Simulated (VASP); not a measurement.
These are LDA (Ceperley-Alder, Perdew-Zunger), VASP's LDA PAW potentials (set 64) (plane waves; VASP) values and carry that method's errors.

The input files of a VASP run:

**INCAR**
```
! general
SYSTEM = O2
PREC   = Accurate
ENCUT  = 400
LREAL  = .FALSE.
LASPH  = .TRUE.

! electronic loop
EDIFF  = 1E-6
NELM   = 100
ALGO   = Normal

! smearing
ISMEAR = -1
SIGMA  = 0.02

! ions
ISIF   = 2

! output
LWAVE  = .FALSE.
LCHARG = .FALSE.
```

File KPOINTS:
```
Automatic
0
Gamma
 4 4 2
0 0 0
```

File POSCAR:
```
O2
1
    4.0441800000     0.0000000000     0.0000000000
    0.0000000000     4.0441800000     0.0000000000
    0.0000000000     0.0000000000     8.7832700000
O
8
Direct
  0.5491420000   0.3549530000   0.5308820000
  0.1373370000   0.0554000000   0.7806790000
  0.4435110000   0.6354630000   0.0307570000
  0.8601440000   0.9532030000   0.2786920000
  0.0577670000   0.1337550000   0.2175640000
  0.6319150000   0.4400470000   0.9711160000
  0.9496310000   0.8647490000   0.7229580000
  0.3705540000   0.5624300000   0.4673520000
```

POTCAR, in this order: O (LDA.64 set). Program: vasp_std.

Output of the run:

OSZICAR:
```
       N       E                     dE             d eps       ncg     rms          rms(c)
DAV:   1     0.319049630794E+03    0.31905E+03   -0.22107E+04  1168   0.121E+03
DAV:   2    -0.174854387026E+02   -0.33654E+03   -0.33203E+03  1536   0.318E+02
DAV:   3    -0.407597438025E+02   -0.23274E+02   -0.22559E+02  1215   0.929E+01
DAV:   4    -0.412541181855E+02   -0.49437E+00   -0.47506E+00  1461   0.127E+01
DAV:   5    -0.412638396911E+02   -0.97215E-02   -0.97137E-02  1388   0.182E+00    0.114E+01
DAV:   6    -0.515441938333E+02   -0.10280E+02   -0.16269E+01  1427   0.274E+01    0.259E+01
DAV:   7    -0.440527501486E+02    0.74914E+01   -0.34925E+00  1350   0.111E+01    0.230E+01
DAV:   8    -0.405522486380E+02    0.35005E+01   -0.67424E-01  1355   0.564E+00    0.135E+01
DAV:   9    -0.414264034538E+02   -0.87415E+00   -0.33609E+00  1384   0.603E+00    0.189E+01
DAV:  10    -0.476366674408E+02   -0.62103E+01   -0.45972E+00  1515   0.180E+01    0.232E+01
DAV:  11    -0.417045306364E+02    0.59321E+01   -0.14092E+00  1360   0.707E+00    0.155E+01
DAV:  12    -0.399196364756E+02    0.17849E+01   -0.92134E-01  1504   0.576E+00    0.482E+00
DAV:  13    -0.399531355097E+02   -0.33499E-01   -0.26675E-01  1372   0.199E+00    0.399E+00
DAV:  14    -0.401694597603E+02   -0.21632E+00   -0.58317E-01  1504   0.216E+00    0.921E+00
DAV:  15    -0.401240521430E+02    0.45408E-01   -0.36065E-02  1360   0.974E-01    0.922E+00
DAV:  16    -0.399822116481E+02    0.14184E+00   -0.56734E-01  1619   0.254E+00    0.596E+00
DAV:  17    -0.399764904390E+02    0.57212E-02   -0.11212E-02  1355   0.615E-01    0.494E+00
DAV:  18    -0.399264933848E+02    0.49997E-01   -0.96510E-02  1384   0.911E-01    0.114E+00
DAV:  19    -0.399736503516E+02   -0.47157E-01   -0.31423E-02  1376   0.697E-01    0.481E+00
DAV:  20    -0.399306109265E+02    0.43039E-01   -0.16669E-02  1600   0.489E-01    0.176E+00
DAV:  21    -0.399292346538E+02    0.13763E-02   -0.17072E-02  1368   0.443E-01    0.984E-01
DAV:  22    -0.399297203194E+02   -0.48567E-03   -0.46951E-04  1345   0.116E-01    0.821E-01
DAV:  23    -0.399290492825E+02    0.67104E-03   -0.39650E-03  1472   0.205E-01    0.569E-01
DAV:  24    -0.399295006126E+02   -0.45133E-03   -0.15484E-04  1360   0.683E-02    0.726E-01
DAV:  25    -0.399284962303E+02    0.10044E-02   -0.11268E-03  1552   0.104E-01    0.421E-02
DAV:  26    -0.399286692949E+02   -0.17306E-03   -0.13841E-04  1360   0.487E-02    0.220E-01
DAV:  27    -0.399285861354E+02    0.83159E-04   -0.14425E-04  1523   0.382E-02    0.395E-02
DAV:  28    -0.399285898974E+02   -0.37620E-05   -0.24929E-06  1058   0.932E-03    0.292E-02
DAV:  29    -0.399285883199E+02    0.15775E-05   -0.28284E-06   815   0.518E-03    0.600E-03
DAV:  30    -0.399285884100E+02   -0.90081E-07   -0.86179E-08   805   0.181E-03
   1 F= -.39928588E+02 E0= -.39912094E+02  d E =-.329891E-01
```

**OUTCAR**
```
------------------------ aborting loop because EDIFF is reached ----------------------------------------
  FORCE on cell =-STRESS in cart. coord.  units (eV):
  Direction    XX          YY          ZZ          XY          YZ          ZX
  --------------------------------------------------------------------------------------
  Total       -7.1952656     -7.4200357     -9.2010591      1.6594075      0.8850350     -0.1628903
  in kB      -80.2491102    -82.7559803   -102.6198119     18.5074438      9.8708340     -1.8167224
  external PRESSURE =     -88.5416341 kB  Pullay stress =       0.0000000 kB
  volume of cell :      143.65
      direct lattice vectors                 reciprocal lattice vectors
     4.044180000  0.000000000  0.000000000     0.247268915  0.000000000  0.000000000
     0.000000000  4.044180000  0.000000000     0.000000000  0.247268915  0.000000000
     0.000000000  0.000000000  8.783270000     0.000000000  0.000000000  0.113852813
 POSITION                                       TOTAL-FORCE (eV/Angst)
 -----------------------------------------------------------------------------------
      2.22083      1.43549      4.66288        -0.592982      0.531916     -0.500035
      0.55542      0.22405      6.85691         1.403793      1.342302      0.808664
      1.79364      2.56993      0.27015        -0.339941      0.450409      0.201707
      3.47858      3.85492      2.44783        -0.742079     -0.586117      0.415540
      0.23362      0.54093      1.91092         0.650384      0.687934     -0.414932
      2.55558      1.77963      8.52957         0.439826     -0.365125     -0.186732
      3.84048      3.49720      6.34994        -1.301202     -1.415251     -0.817544
      1.49859      2.27457      4.10488         0.482201     -0.646068      0.493333
 -----------------------------------------------------------------------------------
    total drift:                                0.000220      0.000116     -0.001818
  FREE ENERGIE OF THE ION-ELECTRON SYSTEM (eV)
  ---------------------------------------------------
  free  energy   TOTEN  =       -39.9285884100 eV

  energy  without entropy=      -39.8955992974  energy(sigma->0) =      -39.91209385
```
(Selected blocks of OUTCAR.)

### OUTCAR
```
 val. band max:       -2.2515312876   @ k =   0.2500   0.0000   0.0000

 cond. band min:      -2.2432564588   @ k =   0.0000   0.2500   0.0000


 Fermi energy:        -2.2483486489

 k-point     1 :       0.0000    0.0000    0.0000
  band No.  band energies     occupation
      1     -29.2942      2.00000
      2     -28.8758      2.00000
      3     -28.6143      2.00000
      4     -27.9246      2.00000
      5     -15.7140      2.00000
      6     -15.7002      2.00000
      7     -15.6897      2.00000
      8     -15.6627      2.00000
      9     -10.0943      2.00000
     10      -9.8687      2.00000
     11      -9.8225      2.00000
     12      -9.4433      2.00000
     13      -9.3445      2.00000
     14      -9.1658      2.00000
     15      -9.0443      2.00000
     16      -8.9999      2.00000
     17      -8.8622      2.00000
     18      -8.7858      2.00000
     19      -8.5368      2.00000
     20      -8.4950      2.00000
     21      -2.7891      2.00000
     22      -2.7357      2.00000
     23      -2.5810      2.00000
     24      -2.5663      2.00000
     25      -2.2076      0.23081
     26      -2.1014      0.00129
     27      -2.0816      0.00048
     28      -1.8442      0.00000
     29       3.9607      0.00000

 k-point     2 :       0.2500    0.0000    0.0000
  band No.  band energies     occupation
      1     -29.2884      2.00000
      2     -28.8683      2.00000
      3     -28.6112      2.00000
      4     -27.9198      2.00000
      5     -15.8263      2.00000
      6     -15.8086      2.00000
      7     -15.6353      2.00000
      8     -15.6172      2.00000
      9     -10.0278      2.00000
     10      -9.7860      2.00000
     11      -9.7296      2.00000
     12      -9.4482      2.00000
     13      -9.3724      2.00000
     14      -9.2541      2.00000
     15      -9.0903      2.00000
     16      -9.0068      2.00000
     17      -8.9214      2.00000
     18      -8.8252      2.00000
     19      -8.5673      2.00000
...
```

At this cut-off the stress carries a Pulay error, which pulls relaxed volumes low.

The structure comes from a computed database's O2 entry; how it stands against other phases isn't given here. The cell was not relaxed at this level, atoms are displaced from their ideal sites. The run is not spin-polarised (ISPIN = 1 by default), whereas O2 molecules have a triplet ground state: the energy and forces belong to a state without moments, and the partly filled bands at the Fermi level don't show that solid oxygen is a metal. The k-mesh is coarse (spacing up to 0.39 per Å, 2π included), so the numbers may not be converged in it. The run is one of a series of settings (GGA removed, POTCAR O (LDA.64 set) against the base run), some of them coarse on purpose.
